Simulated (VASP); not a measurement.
# TePb in VASP: single point with PBEsol

Aim: the single point of TePb with PBEsol.

All numbers are computed with VASP 6.6.1; they aren't measurements. Logs are shortened: lines on timing, memory, paths and dates and some standing lists are left out, and cuts for length are marked.

### 1 The cell of the first run

The cell holds a slab with vacuum, 16 atoms: a = 4.568 Å, b = 4.568 Å, c = 40.610 Å, α = 90.00°, β = 90.00°, γ = 90.00°.

### 2 Single point, PBEsol

The input, INCAR:

```
PREC = Accurate ; ENCUT = 520
EDIFF = 1E-7 ; ISMEAR = -1
SIGMA = 0.03 ; LREAL = Auto
LASPH = True ; NELM = 60
ALGO = Normal ; ISIF = 2
LWAVE = False ; LCHARG = False
LDIPOL = True ; IDIPOL = 3
DIPOL = 0.5 0.5 0.500 ; GGA = PS
NBANDS = 94 ; KPAR = 4
```

The input, KPOINTS:

```
Automatic mesh
0
Gamma
  8 8 1
```

The input, POSCAR:

```
TePb
1.0
    4.5679098100      0.0000000000      0.0000000000
    0.0000000000      4.5679098100      0.0000000000
    0.0000000000      0.0000000000     40.6100000000
Pb Te
8 8
Direct
    0.5000000000      0.5000000000      0.2271186844
    0.0000000000      0.0000000000      0.2981635875
    0.5000000000      0.5000000000      0.3830340707
    0.0000000000      0.0000000000      0.4587224922
    0.5000000000      0.5000000000      0.5412774640
    0.0000000000      0.0000000000      0.6169659209
    0.5000000000      0.5000000000      0.7018364681
    0.0000000000      0.0000000000      0.7728813538
    0.0000000000      0.0000000000      0.2219222510
    0.5000000000      0.5000000000      0.3020080043
    0.0000000000      0.0000000000      0.3804645610
    0.5000000000      0.5000000000      0.4608838849
    0.0000000000      0.0000000000      0.5391161474
    0.5000000000      0.5000000000      0.6195354692
    0.0000000000      0.0000000000      0.6979919380
    0.5000000000      0.5000000000      0.7780777027
```

Potentials or basis: VASP PAW PBE potentials, release 64 (Pb_d, Te).

Started as:

```console
cat potpaw_PBE.64/Pb_d/POTCAR potpaw_PBE.64/Te/POTCAR > POTCAR
mpirun -np 4 vasp_std > vasp.out
```

OUTCAR:

```text
PREC = Accurate
   ENCUT = 520
   EDIFF = 1E-7
   ISMEAR = -1
   LREAL = Auto
   LASPH = True
   NELM = 60
   ISIF = 2
   GGA = PS

 ion  position               nearest neighbor table
   1  0.500  0.500  0.227-  10 3.04   9 3.24   9 3.24   9 3.24   9 3.24
   2  0.000  0.000  0.298-   9 3.10  10 3.23  10 3.23  10 3.23  10 3.23  11 3.34
   3  0.500  0.500  0.383-  12 3.16  11 3.23  11 3.23  11 3.23  11 3.23  10 3.29
   4  0.000  0.000  0.459-  11 3.18  12 3.23  12 3.23  12 3.23  12 3.23  13 3.26
   5  0.500  0.500  0.541-  14 3.18  13 3.23  13 3.23  13 3.23  13 3.23  12 3.26
   6  0.000  0.000  0.617-  13 3.16  14 3.23  14 3.23  14 3.23  14 3.23  15 3.29
   7  0.500  0.500  0.702-  16 3.10  15 3.23  15 3.23  15 3.23  15 3.23  14 3.34
   8  0.000  0.000  0.773-  15 3.04  16 3.24  16 3.24  16 3.24  16 3.24
   9  0.000  0.000  0.222-   2 3.10   1 3.24   1 3.24   1 3.24   1 3.24
  10  0.500  0.500  0.302-   1 3.04   2 3.23   2 3.23   2 3.23   2 3.23   3 3.29
  11  0.000  0.000  0.380-   4 3.18   3 3.23   3 3.23   3 3.23   3 3.23   2 3.34
  12  0.500  0.500  0.461-   3 3.16   4 3.23   4 3.23   4 3.23   4 3.23   5 3.26
  13  0.000  0.000  0.539-   6 3.16   5 3.23   5 3.23   5 3.23   5 3.23   4 3.26
  14  0.500  0.500  0.620-   5 3.18   6 3.23   6 3.23   6 3.23   6 3.23   7 3.34
  15  0.000  0.000  0.698-   8 3.04   7 3.23   7 3.23   7 3.23   7 3.23   6 3.29
  16  0.500  0.500  0.778-   7 3.10   8 3.24   8 3.24   8 3.24   8 3.24

  LATTYP: Found a simple tetragonal cell.
 ALAT       =     4.5679098100
 C/A-ratio  =     8.8902806074

  Lattice vectors:

 A1 = (   4.5679098100,   0.0000000000,   0.0000000000)
 A2 = (   0.0000000000,   4.5679098100,   0.0000000000)
 A3 = (   0.0000000000,   0.0000000000,  40.6100000000)

Analysis of symmetry for initial positions (statically):
=====================================================================
 Subroutine PRICEL returns:
 Original cell was already a primitive cell.

 Routine SETGRP: Setting up the symmetry group for a
 simple tetragonal supercell.

 Subroutine GETGRP returns: Found 16 space group operations
 (whereof  8 operations were pure point group operations)
 out of a pool of 16 trial point group operations.

The static configuration has the point symmetry C_4v.
 The point group associated with its full space group is D_4h.

Analysis of symmetry for dynamics (positions and initial velocities):
=====================================================================
 Subroutine PRICEL returns:
 Original cell was already a primitive cell.

 Routine SETGRP: Setting up the symmetry group for a
 simple tetragonal supercell.

 Subroutine GETGRP returns: Found 16 space group operations
 (whereof  8 operations were pure point group operations)
 out of a pool of 16 trial point group operations.

The dynamic configuration has the point symmetry C_4v.
 The point group associated with its full space group is D_4h.

 Subroutine INISYM returns: Found 16 space group operations
 (whereof  8 operations are pure point group operations),
 and found     1 'primitive' translations

----------------------------------------------------------------------------------------

                                     Primitive cell

  volume of cell :     847.3601

  direct lattice vectors                    reciprocal lattice vectors
     4.567909810  0.000000000  0.000000000     0.218918508  0.000000000  0.000000000
     0.000000000  4.567909810  0.000000000     0.000000000  0.218918508  0.000000000
     0.000000000  0.000000000 40.610000000     0.000000000  0.000000000  0.024624477

  length of vectors
     4.567909810  4.567909810 40.610000000     0.218918508  0.218918508  0.024624477

  position of ions in fractional coordinates (direct lattice)
     0.500000000  0.500000000  0.227118684
     0.000000000  0.000000000  0.298163587
     0.500000000  0.500000000  0.383034071
     0.000000000  0.000000000  0.458722492
     0.500000000  0.500000000  0.541277464
     0.000000000  0.000000000  0.616965921
[... 8 lines left out ...]
     0.000000000  0.000000000  0.697991938
     0.500000000  0.500000000  0.778077703

  ion indices of the primitive-cell ions
   primitive index   ion index
                 1           1
                 2           2
                 3           3
                 4           4
                 5           5
                 6           6
[... 8 lines left out ...]
                15          15
                16          16

----------------------------------------------------------------------------------------

 KPOINTS: Automatic mesh

Automatic generation of k-mesh.
 Grid dimensions read from file:
 generate k-points for:    8    8    1

 Generating k-lattice:

  Cartesian coordinates                     Fractional coordinates (reciprocal lattice)
     0.027364813  0.000000000  0.000000000     0.125000000  0.000000000  0.000000000
     0.000000000  0.027364813  0.000000000     0.000000000  0.125000000  0.000000000
     0.000000000  0.000000000  0.024624477     0.000000000  0.000000000  1.000000000

  Length of vectors
     0.027364813  0.027364813  0.024624477

  Shift w.r.t. Gamma in fractional coordinates (k-lattice)
     0.000000000  0.000000000  0.000000000

 Subroutine IBZKPT returns following result:
 ===========================================

 Found     15 irreducible k-points:

 Following reciprocal coordinates:
            Coordinates               Weight
  0.000000  0.000000  0.000000      1.000000
  0.125000  0.000000  0.000000      4.000000
  0.250000  0.000000  0.000000      4.000000
  0.375000  0.000000  0.000000      4.000000
  0.500000  0.000000  0.000000      2.000000
  0.125000  0.125000  0.000000      4.000000
  0.250000  0.125000  0.000000      8.000000
  0.375000  0.125000  0.000000      8.000000
  0.500000  0.125000  0.000000      4.000000
  0.250000  0.250000  0.000000      4.000000
  0.375000  0.250000  0.000000      8.000000
  0.500000  0.250000  0.000000      4.000000
  0.375000  0.375000  0.000000      4.000000
  0.500000  0.375000  0.000000      4.000000
  0.500000  0.500000  0.000000      1.000000
   k-points           NKPTS =     15   k-points in BZ     NKDIM =     15   number of bands    NBANDS=     94
   number of dos      NEDOS =    301   number of ions     NIONS =     16
   total plane-waves  NPLWV = 414720
   dimension x,y,z NGX =    36 NGY =   36 NGZ =  320
   dimension x,y,z NGXF=    72 NGYF=   72 NGZF=  640
   ions per type =               8   8
   NGX,Y,Z   is equivalent  to a cutoff of  13.10, 13.10, 13.10 a.u.
   NGXF,Y,Z  is equivalent  to a cutoff of  26.20, 26.20, 26.20 a.u.
 SYSTEM =  unknown system
   PREC   = accura    normal or accurate (medium, high low for compatibility)
   ISTART =      0    job   : 0-new  1-cont  2-samecut
   ICHARG =      2    charge: 1-file 2-atom 10-const
   ISPIN  =      1    spin polarized calculation?
   LNONCOLLINEAR =      F non collinear calculations
   LSORBIT =      F    spin-orbit coupling
   LASPH  =      T    aspherical Exc in radial PAW
   ENCUT  =  520.0 eV  38.22 Ry    6.18 a.u.   8.49  8.49 75.51*2*pi/ulx,y,z
   NELM   =     60;   NELMIN=  2; NELMDL= -5     # of ELM steps
   EDIFF  = 0.1E-06   stopping-criterion for ELM
   LREAL  =      T    real-space projection
   EDIFFG = 0.1E-05   stopping-criterion for IOM
   NSW    =      0    number of steps for IOM
   IBRION =     -1    ionic relax: 0-MD 1-quasi-New 2-CG
   NFREE  =      0    steps in history (QN), initial steepest desc. (CG)
   ISIF   =      2    stress and relaxation
   ISYM   =      2    0-nonsym 1-usesym 2-fastsym
   POTIM  = 0.5000    time-step for ionic-motion
   TEBEG  =    0.0;   TEEND  =   0.0 temperature during run
   PSTRESS=    0.0 pullay stress
   NELECT =     160.0000    total number of electrons
   NUPDOWN=      -1.0000    fix difference up-down
   EMIN   =  10.00;   EMAX   =-10.00  energy-range for DOS
   EFERMI =   0.00;   METHOD = LEGACY
   ISMEAR =    -1;   SIGMA  =   0.03  broadening in eV -4-tet -1-fermi 0-gaus
   EFERMI_NEDOS =   21; number of points for ismear=-14 and -15
   IALGO  =     38    algorithm
   IMIX   =      4    mixing-type and parameters
     AMIX     =   0.40;   BMIX     =  1.00
     AMIX_MAG =   1.60;   BMIX_MAG =  1.00
  volume/ion in A,a.u.               =      52.96       357.39
  Fermi-wavevector in a.u.,A,eV,Ry     =   0.939202  1.774834 12.001694  0.882100
  Thomas-Fermi vector in A             =   2.066490
   LORBIT       =      0    0 simple, 1 ext, 2 COOP (PROOUT), +10 PAW based schemes
   GGA     = PS    functional components
   LHFCALC =     F    Hartree Fock is set to
   AEXX    =    0.0000 exact exchange contribution
   IVDW    =     0    specifies the selected vdW correction
   LEPSILON=     F    determine dielectric tensor
   LRPA    =     F    only Hartree local field effects (RPA)
 non-spin polarized calculation
  energy-cutoff  :      520.00
  volume of cell :      847.36
 maximum number of plane-waves:     22891
 NGX is ok and might be reduce to    36
   NGX = 17   NGY = 17   NGZ =151

 number of electron     160.0000035 magnetization

 dipolmoment           0.000000      0.000000      0.000095 electrons x Angstroem

 Free energy of the ion-electron system (eV)
  ---------------------------------------------------
  ext. energy  EPLUGINS =         0.00000000
  ---------------------------------------------------
  free energy    TOTEN  =       -65.47128334 eV

  energy without entropy =      -65.47128328  energy(sigma->0) =      -65.47128331

 E-fermi :   2.1823     XC(G=0):  -6.2865

 val. band max:        1.7207021501   @ k =   0.5000   0.0000   0.0000
 cond. band min:       2.6229398468   @ k =   0.5000   0.0000   0.0000
 fundamental gap:      0.9022376967
 Fermi energy:         2.1823027495

 k-point     1 :       0.0000    0.0000    0.0000
  band No.  band energies     occupation
      1     -14.9135      2.00000
      2     -14.9108      2.00000
      3     -14.9057      2.00000
      4     -14.8982      2.00000
      5     -14.8662      2.00000
      6     -14.8491      2.00000
[... 84 lines left out ...]
     91       5.8369      0.00000
     92       5.8896      0.00000

 k-point     2 :       0.1250    0.0000    0.0000
  band No.  band energies     occupation
      1     -14.9096      2.00000
      2     -14.9075      2.00000
      3     -14.9024      2.00000
      4     -14.8952      2.00000
      5     -14.8650      2.00000
      6     -14.8491      2.00000
[... 1224 lines left out ...]
     91       6.0300      0.00000
     92       6.0301      0.00000

 k-point    15 :       0.5000    0.5000    0.0000
  band No.  band energies     occupation
      1     -14.9087      2.00000
      2     -14.9086      2.00000
      3     -14.8992      2.00000
      4     -14.8992      2.00000
      5     -14.8944      2.00000
      6     -14.8940      2.00000
[... 84 lines left out ...]
     91       5.9129      0.00000
     92       5.9129      0.00000
 [bands above 92 left out]

------------------------ aborting loop because EDIFF is reached ----------------------------------------

 vacuum level on the upper side and lower side of the slab       (xc-potential included)        -0.074        -0.075

  FORCE on cell =-STRESS in cart. coord.  units (eV):
  Direction    XX          YY          ZZ          XY          YZ          ZX
  --------------------------------------------------------------------------------------
  -------------------------------------------------------------------------------------
  Total       -1.5411030     -1.5411030     -0.0035983      0.0000000     -0.0000000      0.0000000
  in kB       -2.9138972     -2.9138972     -0.0068035      0.0000000     -0.0000000      0.0000000
  external PRESSURE =      -1.9448660 kB  Pullay stress =       0.0000000 kB

 VOLUME and BASIS-vectors are now :
 -----------------------------------------------------------------------------
  energy-cutoff  :      520.00
  volume of cell :      847.36
      direct lattice vectors                 reciprocal lattice vectors
     4.567909810  0.000000000  0.000000000     0.218918508  0.000000000  0.000000000
     0.000000000  4.567909810  0.000000000     0.000000000  0.218918508  0.000000000
     0.000000000  0.000000000 40.610000000     0.000000000  0.000000000  0.024624477

 POSITION                                       TOTAL-FORCE (eV/Angst)
 -----------------------------------------------------------------------------------
      2.28395      2.28395      9.22329        -0.000000     -0.000000     -0.008590
      0.00000      0.00000     12.10842         0.000000     -0.000000      0.007244
      2.28395      2.28395     15.55501         0.000000      0.000000     -0.004562
      0.00000      0.00000     18.62872         0.000000      0.000000      0.007844
      2.28395      2.28395     21.98128        -0.000000     -0.000000     -0.007844
      0.00000      0.00000     25.05499         0.000000     -0.000000      0.004562
[... 8 lines left out ...]
      0.00000      0.00000     28.34545         0.000000      0.000000     -0.005553
      2.28395      2.28395     31.59774         0.000000     -0.000000     -0.003696
 -----------------------------------------------------------------------------------
    total drift:                                0.000000      0.000000      0.010958

  FREE ENERGIE OF THE ION-ELECTRON SYSTEM (eV)
  ---------------------------------------------------
  free  energy   TOTEN  =       -65.4712833358 eV

  energy  without entropy=      -65.4712832845  energy(sigma->0) =      -65.47128331

 vacuum level on the upper side and lower side of the slab         6.364         6.363
```

Run time: 19 min. Hardware: 4 MPI ranks of AMD EPYC 7R13 (Zen 3), shared host; peak memory 1.2 GiB.

What came out:

```
Free energy            : -65.4713 eV
Largest force          : 0.009 eV/Å
Band gap on the k mesh : 0.90 eV
```

Forces on the atoms (eV/Å):
```
Pb   0.000  0.000 -0.009
Pb   0.000  0.000  0.007
Pb   0.000  0.000 -0.005
Pb   0.000  0.000  0.008
Pb   0.000  0.000 -0.008
Pb   0.000  0.000  0.005
Pb   0.000  0.000 -0.007
Pb   0.000  0.000  0.009
Te   0.000  0.000  0.004
Te   0.000  0.000  0.006
Te   0.000  0.000 -0.004
Te   0.000  0.000  0.002
Te   0.000  0.000 -0.002
Te   0.000  0.000  0.004
Te   0.000  0.000 -0.006
Te   0.000  0.000 -0.004
```

Caveat: the PAW data sets were made with another functional, which shifts forces and pressure a little; spin-orbit coupling is left out, which moves the levels of the heavy elements.
